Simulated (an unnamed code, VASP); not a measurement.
# Cross-check of GaSb (buckled honeycomb sheet of GaSb) between VASP and the unnamed code, part 2 of 2

One calculation is typed for both programs; each brings its own data sets. How far apart do they land? Of the first pair: The structure shown is the start of the unnamed-code relaxation below; VASP solves that cell, so the two are compared at the walk's first step.

VASP 6.6.1 and the unnamed code.

So far. Step 4 (Side by side): The forces differ by 5.5 meV/Å r.m.s., which is 4.2 % of the r.m.s. force of 0.129 eV/Å (both taken over all components). Where the cell holds vacuum, a pressure given here is an average over it and none of the material. Step 5 (unnamed code: relaxation, PBE): This is the run of step 2 again, met here at its other cell.

### 7. Comparison

What differs besides the data sets and the points named for the pairs above, as far as they apply: the data sets hold 28 valence electrons in the unnamed code (on its default PAW (the set named soft_2) files) and 18 in VASP; the cutoff is 420 eV in the unnamed code and 500 eV in VASP; the unnamed code's pressure holds a Pulay correction, VASP's none. Total energies have different zeros and are not compared.

Compared:

```csv
quantity,unnamed code,VASP,difference
pressure (GPa),0.00,0.02,-0.02
gap on the k mesh (eV),0.838,0.820,+0.018
```

The largest component of a force difference here is 14 meV/Å. A gap on the mesh is an upper bound, since the band edges may lie between its points. Where the cell holds vacuum, a pressure given here is an average over it and none of the material.

### 8. The unnamed code: relaxation, PBE

This run makes the geometry at which the two programs are then compared.

The structure compared here is the end of the unnamed-code relaxation.

File input.yaml:

```yaml
crystal:
  lattice:
    - [4.3799769341, 0.0, 0.0]
    - [-2.1899884671, 3.7931712929, 0.0]
    - [0.0, 0.0, 13.6]
  atoms:
    - { symbol: Ga, position: [0.3333333333, 0.6666666667, 0.5254061279] }
    - { symbol: Sb, position: [0.6666666667, 0.3333333333, 0.4745938721] }
kpoints:
  mp_grid: { grid: [6, 6, 1] }
scf:
  occupations: { method: fermi_dirac, width: 0.05 }
  max_iter: 100
hamiltonian:
  xc: pbe
relax:
  adjacent_minimum: "off"
  f_tol: 0.01
  max_steps: 60
  cell: { fix: [c, alpha, beta] }
```

Launch:

```
dft run input.yaml --threads 4 --pin off --max-ram 10240MiB --backend cpu --events-out ev --progress --plain --runs-dir out
```

Numbers of over 12 decimals in the logs are rounded to 6 here.

The log of the run:

```text
[...]
Crystal: 2 atoms, lattice volume = 225.950 Å³
Basis set: ecut = 420 eV, 4431 PW (Γ), exchange–correlation on 60×60×192 points (8 copies of the dense FFT grid, shifted against one another)
Bands: 18, of which v1, the nominal top of the filled ones, is band 14 counted from 1 (13 counted from 0)
Symmetry: 6 space group operations
[...]
k-points: 7 of 36 (time reversal used)
[...]
0.000000      -0.002875       0.000000
       -0.000000       0.000000      -0.001225
  P = ⅓ Tr σ = -0.0023 GPa (-0.023 kbar)
--- Relaxed structure (3 steps of the walk, 3 accepted, 1 SCFs on fresh bases) ---
[...]
cell:  # Å, volume = 225.5513 Å³
    - [4.376106, 2.8841911878599312e-11, 0]
    - [-2.188053, 3.789819, 0]
    - [0, 0, 13.6]
  atoms:
    - { symbol: Ga, position: [0.333333, 0.666667, 0.525648] }
    - { symbol: Sb, position: [0.666667, 0.333333, 0.474352] }
[key lines of the parts left out:]
SCF converged after 5 iterations
Free energy (F): -10267.055518 eV
Fermi energy:    -1.414046 eV
```

Wall time 2.4 s (4 threads of Arm Neoverse V2, shared host); peak memory 0.46 GiB.

### 9. VASP: single point, PBE, cell relaxed in part, pair 3

The same cell, functional, mesh and smearing now go to VASP, with its own data sets.

File INCAR:

```
SYSTEM = GaSb
PREC = Accurate
ENCUT = 500
EDIFF = 1E-06
NELM = 120
ISMEAR = -1
SIGMA = 0.05
LREAL = .FALSE.
ALGO = Normal
GGA = PE
NBANDS = 15
LORBIT = 11
LWAVE = .FALSE.
LCHARG = .FALSE.
ISIF = 2
LASPH = .TRUE.
GGA_COMPAT = .FALSE.
EFERMI = MIDGAP
```

File POSCAR:

```
GaSb
1.0
    4.3761064153      0.0000000000      0.0000000000
   -2.1880532077      3.7898193253      0.0000000000
    0.0000000000      0.0000000000     13.6000000000
Ga Sb
1 1
Direct
    0.3333333333      0.6666666667      0.5256483233
    0.6666666667      0.3333333333      0.4743516767
```

File KPOINTS:

```
Automatic mesh
0
Gamma
6 6 1
0 0 0
```

The projector-augmented-wave data sets are Ga_d and Sb (PBE family, release 64).

Launch:

```
mpirun -np 1 vasp_std
```

The log of the run:

```text
[... set-up lines as in an earlier step ...]
 entering main loop
       N       E                     dE             d eps       ncg     rms          rms(c)
DAV:   1     0.800566598410E+02    0.80057E+02   -0.70822E+03   210   0.917E+02
DAV:   2    -0.103823968870E+01   -0.81095E+02   -0.78604E+02   281   0.192E+02
DAV:   3    -0.656572066473E+01   -0.55275E+01   -0.55016E+01   259   0.575E+01
DAV:   4    -0.672644095807E+01   -0.16072E+00   -0.16071E+00   306   0.106E+01
[...]
DAV:  18    -0.658314555370E+01   -0.24552E-05   -0.14456E-07   210   0.160E-03    0.324E-04
DAV:  19    -0.658314682433E+01   -0.12706E-05   -0.13186E-07   210   0.101E-03    0.327E-04
DAV:  20    -0.658314709873E+01   -0.27440E-06   -0.39156E-08   203   0.652E-04
   1 F= -.65831471E+01 E0= -.65831348E+01  d E =-.245288E-04
```

Parts of OUTCAR (step 9):

```text
  Total        0.0276968      0.0276968      0.0039264     -0.0000000     -0.0000000      0.0000000
  in kB        0.1967407      0.1967407      0.0278909     -0.0000000     -0.0000000      0.0000000
  external PRESSURE =       0.1404574 kB  Pullay stress =       0.0000000 kB

 POSITION                                       TOTAL-FORCE (eV/Angst)
 -----------------------------------------------------------------------------------
     -0.00000      2.52655      7.14882        -0.000000      0.000000      0.013279
      2.18805      1.26327      6.45118         0.000000     -0.000000     -0.013279
 -----------------------------------------------------------------------------------
    total drift:                               -0.000001      0.000000     -0.000843

  FREE ENERGIE OF THE ION-ELECTRON SYSTEM (eV)
  ---------------------------------------------------
  free  energy   TOTEN  =        -6.5831470987 eV

  energy  without entropy=       -6.5831225699  energy(sigma->0) =       -6.58313483

[... 3 further parts left out ...]
[key lines of the parts left out:]
E-fermi :  -2.1470
```

### 10. Differences

What differs besides the data sets and the points named for the pairs above, as far as they apply: the data sets hold 28 valence electrons in the unnamed code (on its default PAW (the set named soft_2) files) and 18 in VASP. Total energies have different zeros and are not compared.

Compared:

```csv
quantity,unnamed code,VASP,difference
pressure (GPa),0.00,0.01,-0.02
gap on the k mesh (eV),0.857,0.831,+0.025
```

The largest component of a force difference here is 14 meV/Å. A gap on the mesh is an upper bound, since the band edges may lie between its points. Where the cell holds vacuum, a pressure given here is an average over it and none of the material.

### 11. Outcome

```yaml
r_m_s_force_difference_single_point_pbe_start_cell_pair_1: 5.5 meV/Å
difference_in_gap_on_the_k_mesh_single_point_pbe_cell_relaxed_in_part_pair_2: 0.018 eV
r_m_s_force_difference_single_point_pbe_cell_relaxed_in_part_pair_2: 8.0 meV/Å
difference_in_gap_on_the_k_mesh_single_point_pbe_cell_relaxed_in_part_pair_3: 0.025 eV
r_m_s_force_difference_single_point_pbe_cell_relaxed_in_part_pair_3: 8.0 meV/Å
```

In words: The r.m.s. force difference is 8.0 meV/Å (single point, PBE, cell relaxed in part, pair 3), within the 12 meV/Å picked in this series as the mark of a large difference. The data sets hold unlike numbers of valence electrons (28 in the unnamed code and 18 in VASP), so part of the differences may come from the potentials. 1 further pair of this series is not shown here. How closely two codes agree says nothing of how well the functional describes the real material.

[Lines on the potential files, build, host, timing and source positions are cut from VASP's logs without a mark.]

[Logs are printed without paths, hosts, clocks, repeated set-up lines and the standing remarks that a program may print on its own settings, such as how far it seeks lower states.]

[Hosts, paths, dates, database ids (printed as entryN), source tags and the programs' standing remarks are cut or masked in the printed files.]

[VASP runs that did not converge can be left out without a line of their own.]
